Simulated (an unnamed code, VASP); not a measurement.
# Cross-check of SiWSe2S2 (1T-SiS2 under 2H-WSe2, AB) between VASP and the unnamed code

Wanted: the spread between two codes on one cell, functional and k mesh. Of the first pair: The structure shown is the start of the unnamed-code relaxation below; VASP solves that cell, so the two are compared at the walk's first step.

Main program and level: unnamed code; plane waves, with VASP 6.6.1 beside it; PBE with D3(BJ).

## Step 1: The starting structure

The cell holds 6 atoms: 2 S, 1 Si, 2 Se and 1 W. Its edges and angles: a = 3.310 Å, b = 3.310 Å, c = 48.179 Å, α = 90.0°, β = 90.0°, γ = 120.0°. Vacuum lies along c.

## Step 2: unnamed code: relaxation, PBE with D3(BJ)

The unnamed code runs on its default PAW (the set named soft_2) files.

The two programs are compared at the cell with which this relaxation starts, whose forces are those of its first step.

input.yaml

```yaml
crystal:
  lattice:
    - [3.31, 0.0, 0.0]
    - [-1.655, 2.8665440865, 0.0]
    - [0.0, 0.0, 48.1792023162]
  atoms:
    - { symbol: S, position: [0.6666666667, 0.3333333333, 0.4109657082] }
    - { symbol: Si, position: [0.0, 0.0, 0.4295302993] }
    - { symbol: S, position: [0.3333333333, 0.6666666667, 0.4480948904] }
    - { symbol: Se, position: [0.6666666667, 0.3333333333, 0.5114002142] }
    - { symbol: W, position: [0.3333333333, 0.6666666667, 0.550217253] }
    - { symbol: Se, position: [0.6666666667, 0.3333333333, 0.5890342918] }
  periodic: [true, true, false]
kpoints:
  mp_grid: { grid: [12, 12, 1] }
hamiltonian:
  xc: pbe
  dispersion: d3bj
scf:
  occupations: { method: fermi_dirac, width: 0.05 }
  convergence: { dr2_threshold: 1.0e-09 }
relax:
  f_tol: 0.004
  max_steps: 90
  cell: {}
output:
  write_potential: true
  write_density: true
  volumetric_format: npy
```

Started as:

```sh
$ dft run input.yaml --threads 4 --pin off --max-ram 6144MiB --backend cpu --events-out ev --progress --plain --runs-dir out
```

Numbers of over 12 decimals in the logs are rounded to 6 here.

The log of the run:

```text
Warning: relax.cell: scf.convergence.dr2_threshold = 1e-9 eV is looser than the 1.73818950154e-10 eV advised for a relaxation that steers and ends on the stress (1e-10 eV for each atom of the cell: 6, times the square of relax.cell.stress_2d_tol = 0.05 N/m over 18.6 Å (the atoms' height at the walk's start and 5 Å past either face), 2.691e-2 GPa, over a crystal's default 0.05). What an SCF threshold leaves in a stress goes as its square root, and in the free energy as the threshold itself, and one threshold admits the most on a small cell: [figures from the program's tests cut] Set scf.convergence.dr2_threshold to 1.73818950154e-10 eV or tighter. [rest of the remark cut]
Engine: dft, x86_64-unknown-linux-gnu
Pseudopotentials: kind: paw
Pseudopotential: S, paw, valence charge 6, recommended cutoff 420 eV (normal), S.paw
Pseudopotential: Si, paw, valence charge 4, recommended cutoff 420 eV (normal), Si.paw
Pseudopotential: Se, paw, valence charge 16, recommended cutoff 420 eV (normal), Se.paw
Pseudopotential: W, paw, valence charge 14, recommended cutoff 420 eV (normal), W.paw
Functional definition: PBE
  parameter kappa = 0.804
  parameter beta = 0.066725
  exchange = pbe_x(kappa = kappa, mu = beta*pi^2/3)
  correlation = pbe_c(beta = beta)
Crystal: 6 atoms, lattice volume = 457.137 Å³
Basis set: ecut = 420 eV, 9113 PW (Γ), exchange–correlation on 48×48×648 points (8 copies of the dense FFT grid, shifted against one another)
Bands: 38, of which v1, the nominal top of the filled ones, is band 31 counted from 1 (30 counted from 0)
Symmetry: 6 space group operations
Space group: P3m1 (ITA 156), of the structure as read, at distance tolerance 7.7e-5 Å
k-points: 19 of 144 (time reversal used)
Non-local potential: S, projectors of the file, l = 0: 2, l = 1: 2, l = 2: 2
Non-local potential: Si, projectors of the file, l = 0: 2, l = 1: 2, l = 2: 2
Non-local potential: Se, projectors of the file, l = 0: 2, l = 1: 2, l = 2: 3, l = 3: 1
Non-local potential: W, projectors of the file, l = 0: 3, l = 1: 2, l = 2: 2, l = 3: 1
PAW form: soft (Blöchl's): semilocal exchange-correlation on the pseudo side does not see the compensation charge
PAW one-centre angular grid: S, 110 points (default); XC on 64 Gauss nodes
PAW one-centre angular grid: Si, 110 points (default); XC on 64 Gauss nodes
PAW one-centre angular grid: Se, 590 points (default); XC on 64 Gauss nodes
PAW one-centre angular grid: W, 590 points (default); XC on 64 Gauss nodes
Initial density: superposition of atomic densities (neutral atoms: chi_scale 0, normalization atom), corrected by the library's trained network
Initial wavefunctions: pseudopotential atomic-orbital guess
Functional: x = pbe(κ = 0.804, μ = 0.219515), c = pbe(β = 0.066725)
SCF iter   1: F=—  HF=-23765.036734 eV  |F-HF|=—  |Δ(HF+E_count)|=         —  Δρ=2.56e-3  dr2=4.73e-1  ethr=1.77e-3  ⟨swp⟩=16.6  Hψ=5333  notcnv=0
preconditioner: auto → Resta (q_TF=auto, 1.956 Å⁻¹)  ε∞=2.2  [insulator: Δε(μ)=0.708 eV  Ē_g=9.107 eV  σ=0.050 eV  W_gap=1.00  n_scr=28 (ndim 8)  ℏωp=10.1 eV  f_vac=0.743  D(μ)=0.00/eV (n_scr^D=0)  ε∞_Penn≈2.2  vacuum switching on, ρ_ref=6.0e-3 e/Å³]
SCF iter   2: F=—  HF=-23765.115474 eV  |F-HF|=—  |Δ(HF+E_count)|=   7.87e-2  Δρ=5.11e-3  dr2=1.97e0  ethr=7.62e-4  ⟨swp⟩=4.2  Hψ=1358  notcnv=0  defer=27  recentre
preconditioner: auto → LDOS  [metal: Δε(μ)=0.110 eV  Ē_g=9.356 eV  σ=0.050 eV  W_gap=0.49  n_scr=28 (ndim 8)  ℏωp=10.1 eV  f_vac=0.743  D(μ)=0.35/eV (n_scr^D=4)  β→1.0]
SCF iter   3: F=—  HF=-23765.020537 eV  |F-HF|=—  |Δ(HF+E_count)|=   9.49e-2  Δρ=2.31e-3  dr2=4.28e-1  ethr=7.62e-4  ⟨swp⟩=3.9  Hψ=1266  notcnv=0  defer=27
SCF iter   4: F=—  HF=-23764.988966 eV  |F-HF|=—  |Δ(HF+E_count)|=   3.16e-2  Δρ=1.06e-3  dr2=1.47e-2  ethr=6.90e-4  ⟨swp⟩=2.4  Hψ=999  notcnv=0  defer=27
SCF iter   5: F=—  HF=-23764.988822 eV  |F-HF|=—  |Δ(HF+E_count)|=   1.45e-4  Δρ=4.52e-4  dr2=9.30e-4  ethr=2.38e-5  ⟨swp⟩=3.0  Hψ=1395  notcnv=0  defer=29
SCF iter   6: F=—  HF=-23764.989169 eV  |F-HF|=—  |Δ(HF+E_count)|=   3.47e-4  Δρ=2.88e-4  dr2=6.15e-4  ethr=1.50e-6  ⟨swp⟩=3.3  Hψ=1580  notcnv=0  defer=26
SCF iter   7: F=—  HF=-23764.989280 eV  |F-HF|=—  |Δ(HF+E_count)|=   1.11e-4  Δρ=2.01e-4  dr2=6.35e-4  ethr=9.91e-7  ⟨swp⟩=2.4  Hψ=926  notcnv=0  defer=26
SCF iter   8: F=—  HF=-23764.989256 eV  |F-HF|=—  |Δ(HF+E_count)|=   2.36e-5  Δρ=7.50e-5  dr2=7.06e-5  ethr=9.91e-7  ⟨swp⟩=1.8  Hψ=787  notcnv=0  defer=26
[...]
SCF 8 converged in 8 iterations: F = -23768.284669 eV  dr2 = 6.28e-10
relax step   8: F+E_penalty+E_count = -23768.28466949 eV  Δ(F+E_penalty+E_count) = -4.211e-5 eV  max|allowed force component| = 1.618e-3 eV/Å  Δτ_max = 0.0061 Å  P = -0.001 N/m  Ω = 448.131 Å³  energy of the carried Pulay correction = +3.050e-4 eV  fix = [c, alpha, beta]  reactions: c -0.000 N/m  (8 SCF iters, accepted)
Initial wavefunctions: pseudopotential atomic-orbital guess (no wavefunctions were taken with the density)
iter 1 solved again at ethr=2.20e-7 eV; its pass at ethr=3.10e-3 eV (dr2=1.37e-4 eV) is discarded
SCF iter   1: F=—  HF=-23768.284420 eV  |F-HF|=—  |Δ(HF+E_count)|=         —  Δρ=1.22e-5  dr2=9.79e-8  ethr=2.20e-7  ⟨swp⟩=6.4  Hψ=8566  notcnv=0
eigensolver tolerance schedule: the retry pair's looser diagonalisation over-reported the residual by 1394.15 of it (diagonalisation noise at 0.11 of the residual, at the tolerance the schedule requests for it); recorded, not acted on — ethr = c·dr2/N_el stays at c = 1.0e-1
preconditioner: auto → LDOS  [insulator: Δε(μ)=0.239 eV  Ē_g=9.319 eV  σ=0.050 eV  W_gap=0.83  n_scr=30 (ndim 8)  ℏωp=10.2 eV  f_vac=0.735  D(μ)=0.11/eV (n_scr^D=2)  ε∞_Penn≈2.2  β→1.0]
SCF iter   2: F=—  HF=-23768.284369 eV  |F-HF|=—  |Δ(HF+E_count)|=   5.11e-5  Δρ=2.16e-6  dr2=7.77e-8  ethr=1.58e-10  ⟨swp⟩=5.1  Hψ=2469  notcnv=0
SCF iter   3: F=—  HF=-23768.284369 eV  |F-HF|=—  |Δ(HF+E_count)|=   1.06e-8  Δρ=2.54e-6  dr2=1.29e-7  ethr=1.25e-10  ⟨swp⟩=3.0  Hψ=1499  notcnv=0
SCF iter   4: F=—  HF=-23768.284369 eV  |F-HF|=—  |Δ(HF+E_count)|=   1.52e-8  Δρ=7.21e-7  dr2=7.87e-9  ethr=1.25e-10  ⟨swp⟩=2.9  Hψ=1124  notcnv=0
SCF iter   5: F=—  HF=-23768.284369 eV  |F-HF|=—  |Δ(HF+E_count)|=   2.23e-9  Δρ=2.64e-7  dr2=1.76e-9  ethr=1.27e-11  ⟨swp⟩=4.0  Hψ=1734  notcnv=0
SCF iter   6: F=-23768.284369 eV  HF=-23768.284369 eV  |F-HF|=2.80e-10  |Δ(HF+E_count)|=  3.09e-10  Δρ=9.76e-8  dr2=6.38e-11  ethr=1.61e-12  ⟨swp⟩=17.1  Hψ=6016  notcnv=0
SCF 9 converged in 6 iterations: F = -23768.284369 eV  dr2 = 6.38e-11
relax step   9: F+E_penalty+E_count = -23768.28436851 eV  Δ(F+E_penalty+E_count) = +3.010e-4 eV  max|allowed force component| = 1.585e-3 eV/Å  Δτ_max = 0.0000 Å  P = -0.003 N/m  Ω = 448.131 Å³  fix = [c, alpha, beta]  reactions: c -0.000 N/m  stress off target by 2.97e-3 N/m on what of the cell is left free  SCF on the basis re-selected at this cell (its energy is not comparable with the rows above)  (6 SCF iters)
basis re-selected at this cell: Δ(F+E_penalty+E_count) = +3.010e-4 eV, ΔP = -0.001 N/m vs the last step (what re-selecting the basis moved, of the pressure what is left beyond the Pulay correction that the steps carried, after the strain that the cell walked since its last selection, with what the two solves' SCF thresholds leave and, on support functions, any second-order correction that the steps lacked; it is no m [...]
WARN: The output density's exchange-correlation potential varies sharply where the density is thin. Do not read a vacuum level from v_tot or v_xc, or from such a field of the output density. On a cell that repeats whose density bears no net charge and no dipole along the vacuum's axis use v_es (v_loc + v_h of the components); under efield.dipole_correction with no amplitude use v_es + v_field, which holds any externa [...]
SCF converged after 6 iterations
Free energy (F): -23768.284369 eV
Harris-Foulkes:  -23768.284369 eV  (|F-HF|=2.80e-10)
Internal energy: -23768.283198 eV  (E = F + TS)
E sigma→0 (E₀):  -23768.283783 eV
Entropy (-TS):   -0.001170 eV (-0.195 meV/atom)
Fermi energy:    -5.037374 eV
--- Per-component energies (eV) ---
  E_band       = -1849.884204
  E_kinetic    = 949.306732
  E_local      = -330575.526462  (includes V_loc(G=0)·N_el)
  E_nonlocal   = -1109.332673
  E_hartree    = 164623.521117
  E_xc         = -727.820324
  E_vxc        = -661.084446  (∫ρ·V_xc dr)
  E_paw        = -14098.776525  (= ΣΔE_a)
  E_vpaw       = 299.711304  (= ΣTr[D̂ρ^β])
  E_aug_tail   = -0.001252  (compensation charges beyond the density's cutoff)
  E_ewald      = 157172.454060
  E_disp       = -2.107871  (pairwise vdW)
  E_smearing   = -0.001170  (= −TS)
  E_closure    = -0.000000  (closes the sum)
  Σ components = -23768.284369   (vs F -23768.284369, Δ=0.00e0)
--- Forces (eV/Å), atoms counted from 1 ---
  atom   1  S      0.00000000    -0.00000000     0.00158458
  atom   2  Si     0.00000000    -0.00000000    -0.00039273
  atom   3  S      0.00000000     0.00000000    -0.00145673
  atom   4  Se     0.00000000    -0.00000000    -0.00015563
  atom   5  W      0.00000000     0.00000000    -0.00049088
  atom   6  Se     0.00000000    -0.00000000     0.00091115
  max |Σ_I F_I| component: 2.37e-7 eV/Å
--- 2D stress c σ (N/m, compression-positive) ---
       -0.002970      -0.000000      -0.000000
       -0.000000      -0.002970       0.000000
       -0.000000       0.000000      -0.000000
  P = ½ c Tr σ = -0.0030 N/m
--- Band table (eV; the first three rows and the last of 19) ---
  k-point 0: bands = [... 27 lower, -6.7289, -6.2777, -6.2777, -5.4078, -2.2640, -2.1259, -2.1259, -1.9824, ... 3 higher]
  k-point 1: bands = [... 27 lower, -6.4689, -6.4124, -6.2072, -5.4452, -2.4333, -2.3724, -2.1198, -2.0281, ... 3 higher]
  k-point 2: bands = [... 27 lower, -6.8835, -6.3801, -6.3390, -5.6730, -2.9815, -2.6728, -2.4975, -2.4248, ... 3 higher]
  k-point 18: bands = [... 27 lower, -7.7382, -7.4244, -7.2760, -5.1469, -3.4230, -3.3439, -2.2851, -1.6753, ... 3 higher]
  the weakly bound empty levels are not read free of the cell's end (no_gap_told)
--- Relaxed structure (8 steps of the walk, 8 accepted, 1 SCFs on fresh bases) ---
  F+E_penalty+E_count = -23768.28436851 eV   max|allowed force component| = 1.585e-3 eV/Å   (the final SCF, on the basis selected at the relaxed cell)
  cell:  # Å, volume = 448.1312 Å³
    - [3.277234, 0.0, 0]
    - [-1.638617, 2.838168, 0]
    - [0, 0, 48.1792023162]
  atoms:
    - { symbol: S, position: [0.666667, 0.333333, 0.399832] }
    - { symbol: Si, position: [-2.886953332722265e-17, -1.8503717076816656e-17, 0.427281] }
    - { symbol: S, position: [0.333333, 0.666667, 0.454708] }
    - { symbol: Se, position: [0.666667, 0.333333, 0.517458] }
    - { symbol: W, position: [0.333333, 0.666667, 0.552470] }
    - { symbol: Se, position: [0.666667, 0.333333, 0.587494] }
```

The job ended after 59 s (4 threads of AMD EPYC 9R14 (Zen 4), shared host; peak memory 0.99 GiB).

The column dr2 measures how far the density is from self-consistency, as an energy; F and HF (Harris–Foulkes) agree once it is small.

(Part 1 of 2 ends here.)

[Lines on the potential files, build, host, timing and source positions are cut from VASP's logs without a mark.]

[Logs are printed without paths, hosts, clocks, repeated set-up lines and the standing remarks that a program may print on its own settings, such as how far it seeks lower states.]

[Hosts, paths, dates, database ids (printed as entryN), source tags and the programs' standing remarks are cut or masked in the printed files.]

[VASP runs that did not converge can be left out without a line of their own.]
